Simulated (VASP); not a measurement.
Method: r2SCAN meta-GGA, VASP's PBE PAW potentials (set 64) (plane waves; VASP).

VASP input:

POSCAR:
```
Zr
1
    1.4949734210    -2.5893697544    -0.0000000000
    1.4949734210     2.5893697544    -0.0000000000
   -0.0000000000    -0.0000000000     4.8329254262
Zr
2
Direct
  0.3333330000   0.6666670000   0.2500000000
  0.6666670000   0.3333330000   0.7500000000
```

**KPOINTS**
```
Automatic
0
Gamma
  14 14 8
```

### INCAR
```
METAGGA = R2SCAN
LREAL = F
ENCUT = 500   ! plane-wave cut-off (eV)
PREC = Accurate
LMIXTAU = T
LWAVE = F
NELM = 100
EDIFF = 1E-6
NSW = 40   ! most ionic steps
LMAXMIX = 4
LASPH = T   ! aspherical one-centre terms
SYSTEM = Zr
ISMEAR = 1   ! Methfessel-Paxton
SIGMA = 0.1   ! width (eV)
IBRION = 2
LCHARG = F
EDIFFG = -0.02
ISIF = 3   ! ions, shape and volume
PSTRESS = 300
ALGO = Normal
```

POTCAR, in this order: Zr_sv (PBE.64 set). Program: vasp_std.

The run wrote:

**OSZICAR**
```
       N       E                     dE             d eps       ncg     rms          rms(c)
DAV:   1     0.187672878554E+03    0.18767E+03   -0.13969E+04  3840   0.153E+03
DAV:   2    -0.405913048170E+02   -0.22826E+03   -0.22596E+03  4768   0.433E+02
DAV:   3    -0.579188211478E+02   -0.17328E+02   -0.17106E+02  7368   0.850E+01
DAV:   4    -0.582838277411E+02   -0.36501E+00   -0.36499E+00  4112   0.140E+01
DAV:   5    -0.582937569176E+02   -0.99292E-02   -0.99292E-02  5808   0.160E+00    0.260E+01
DAV:   6    -0.461472800285E+02    0.12146E+02   -0.93370E+00  4928   0.232E+01    0.796E+00
DAV:   7    -0.432951700009E+02    0.28521E+01   -0.16998E+00  4488   0.129E+01    0.987E-01
DAV:   8    -0.443500890196E+02   -0.10549E+01   -0.96984E-01  4816   0.104E+01    0.130E+00
DAV:   9    -0.445134808667E+02   -0.16339E+00   -0.70056E-01  3856   0.844E+00    0.627E-01
DAV:  10    -0.446860829797E+02   -0.17260E+00   -0.83979E-02  4256   0.306E+00    0.702E-01
DAV:  11    -0.447179018484E+02   -0.31819E-01   -0.95304E-02  3888   0.296E+00    0.350E-01
DAV:  12    -0.447149404216E+02    0.29614E-02   -0.15159E-02  4120   0.117E+00    0.123E-01
DAV:  13    -0.447130492657E+02    0.18912E-02   -0.16638E-03  4688   0.385E-01    0.777E-02
DAV:  14    -0.447181979798E+02   -0.51487E-02   -0.84581E-03  3936   0.815E-01    0.358E-02
DAV:  15    -0.447181796967E+02    0.18283E-04   -0.14934E-04  5248   0.905E-02    0.368E-02
DAV:  16    -0.447181866238E+02   -0.69271E-05   -0.19783E-06  3856   0.127E-02    0.345E-02
DAV:  17    -0.447181535727E+02    0.33051E-04   -0.10814E-05  4504   0.337E-02    0.924E-03
DAV:  18    -0.447181461046E+02    0.74681E-05   -0.76257E-06  4160   0.265E-02    0.489E-03
DAV:  19    -0.447181400136E+02    0.60910E-05   -0.91118E-07  2424   0.773E-03    0.390E-03
DAV:  20    -0.447181402266E+02   -0.21295E-06   -0.87519E-07  2152   0.105E-02
   1 F= -.37712008E+02 E0= -.37712414E+02  d E =-.377120E+02
       N       E                     dE             d eps       ncg     rms          rms(c)
DAV:   1    -0.447531306545E+02   -0.34991E-01   -0.81983E-01  3840   0.885E+00    0.732E-01
DAV:   2    -0.447416801614E+02    0.11450E-01   -0.34098E-02  4520   0.143E+00    0.316E-01
DAV:   3    -0.447418132833E+02   -0.13312E-03   -0.88670E-03  4448   0.943E-01    0.153E-01
DAV:   4    -0.447422986926E+02   -0.48541E-03   -0.10791E-03  6056   0.248E-01    0.112E-01
DAV:   5    -0.447421373750E+02    0.16132E-03   -0.35714E-04  4056   0.197E-01    0.539E-02
DAV:   6    -0.447422918044E+02   -0.15443E-03   -0.50766E-04  4128   0.222E-01    0.990E-03
DAV:   7    -0.447423295512E+02   -0.37747E-04   -0.12315E-04  4280   0.103E-01    0.606E-03
DAV:   8    -0.447423290400E+02    0.51117E-06   -0.47919E-06  3848   0.198E-02
   2 F= -.37713830E+02 E0= -.37714168E+02  d E =-.182153E-02
       N       E                     dE             d eps       ncg     rms          rms(c)
DAV:   1    -0.447481361490E+02   -0.58066E-02   -0.44424E-02  3840   0.206E+00    0.169E-01
DAV:   2    -0.447475251676E+02    0.61098E-03   -0.18000E-03  4464   0.330E-01    0.732E-02
DAV:   3    -0.447475323749E+02   -0.72072E-05   -0.48804E-04  4528   0.222E-01    0.352E-02
DAV:   4    -0.447475546873E+02   -0.22312E-04   -0.56951E-05  5960   0.596E-02    0.253E-02
DAV:   5    -0.447475451558E+02    0.95315E-05   -0.21948E-05  4064   0.493E-02    0.116E-02
DAV:   6    -0.447475533485E+02   -0.81927E-05   -0.26101E-05  4064   0.527E-02    0.221E-03
DAV:   7    -0.447475536744E+02   -0.32589E-06   -0.65984E-06  3760   0.241E-02
   3 F= -.37713892E+02 E0= -.37714210E+02  d E =-.188376E-02
       N       E                     dE             d eps       ncg     rms          rms(c)
DAV:   1    -0.446999699167E+02    0.47583E-01   -0.11127E+00  4216   0.113E+01    0.160E+00
DAV:   2    -0.446794311630E+02    0.20539E-01   -0.63412E-02  4432   0.247E+00    0.519E-01
DAV:   3    -0.446771127377E+02    0.23184E-02   -0.23419E-02  5480   0.133E+00    0.299E-01
DAV:   4    -0.446774222341E+02   -0.30950E-03   -0.34551E-03  5112   0.472E-01    0.124E-01
DAV:   5    -0.446775966400E+02   -0.17441E-03   -0.29732E-03  3944   0.549E-01    0.820E-02
DAV:   6    -0.446782189726E+02   -0.62233E-03   -0.12342E-03  4184   0.326E-01    0.134E-02
DAV:   7    -0.446782411546E+02   -0.22182E-04   -0.17541E-04  5856   0.958E-02    0.179E-02
DAV:   8    -0.446782408219E+02    0.33272E-06   -0.40571E-06  3208   0.197E-02
   4 F= -.37713461E+02 E0= -.37713678E+02  d E =0.431373E-03
       N       E                     dE             d eps       ncg     rms          rms(c)
DAV:   1    -0.447265078609E+02   -0.48267E-01   -0.37770E-01  4232   0.658E+00    0.925E-01
DAV:   2    -0.447194507119E+02    0.70571E-02   -0.21959E-02  4480   0.145E+00    0.303E-01
DAV:   3    -0.447187529952E+02    0.69772E-03   -0.83013E-03  5488   0.790E-01    0.175E-01
DAV:   4    -0.447188230205E+02   -0.70025E-04   -0.12369E-03  5104   0.283E-01    0.745E-02
DAV:   5    -0.447189248972E+02   -0.10188E-03   -0.10332E-03  3944   0.327E-01    0.524E-02
DAV:   6    -0.447190983121E+02   -0.17341E-03   -0.46491E-04  4280   0.201E-01    0.734E-03
DAV:   7    -0.447191136298E+02   -0.15318E-04   -0.68463E-05  5696   0.611E-02    0.101E-02
DAV:   8    -0.447191130150E+02    0.61480E-06   -0.12870E-06  2968   0.111E-02
   5 F= -.37714277E+02 E0= -.37714550E+02  d E =-.384728E-03
```

OUTCAR:
```
------------------------ aborting loop because EDIFF is reached ----------------------------------------
  FORCE on cell =-STRESS in cart. coord.  units (eV):
  Direction    XX          YY          ZZ          XY          YZ          ZX
  --------------------------------------------------------------------------------------
  Total        7.0029296      7.0029280      6.9996944      0.0000000      0.0000000     -0.0000000
  in kB      299.9183472    299.9182813    299.7797947      0.0000000      0.0000000     -0.0000000
  external PRESSURE =      -0.1278589 kB  Pullay stress =     300.0000000 kB
  volume of cell :       37.41
      direct lattice vectors                 reciprocal lattice vectors
     1.486827543 -2.575260564  0.000000000     0.336286479 -0.194155111  0.000000000
     1.486827543  2.575260564  0.000000000     0.336286479  0.194155111 -0.000000000
     0.000000000  0.000000000  4.885123372    -0.000000000  0.000000000  0.204703121
 POSITION                                       TOTAL-FORCE (eV/Angst)
 -----------------------------------------------------------------------------------
      1.48683      0.85842      1.22128         0.000000     -0.000000     -0.000000
      1.48683     -0.85842      3.66384        -0.000000      0.000000      0.000000
 -----------------------------------------------------------------------------------
    total drift:                                0.000089      0.001047     -0.000016
  FREE ENERGIE OF THE ION-ELECTRON SYSTEM (eV)
  ---------------------------------------------------
  free  energy   TOTEN  =       -44.7191130150 eV

  energy  without entropy=      -44.7199332521  energy(sigma->0) =      -44.71938643
  enthalpy is  TOTEN    =       -37.7142768933 eV   P V=        7.0048361217

 reached required accuracy - stopping structural energy minimisation
```
(Selected blocks of OUTCAR.)

File CONTCAR:
```
Zr
   1.00000000000000
     1.4868275434611908   -2.5752605644404820    0.0000000000000000
     1.4868275434611908    2.5752605644404820    0.0000000000000000
     0.0000000000000000    0.0000000000000000    4.8851233724776311
  Zr
     2
Direct
     0.3333330000000032    0.6666669999999968    0.2500000000000000
     0.6666669999999968    0.3333330000000032    0.7500000000000000
```

The crystal is elemental Zr held in the hcp structure, which is not its stable phase at this pressure (hcp gives way to the omega phase, then to bcc, on compression). This run relaxes it under an external pressure of 30 GPa. Symmetry was kept, so distortions that lower it aren't found.
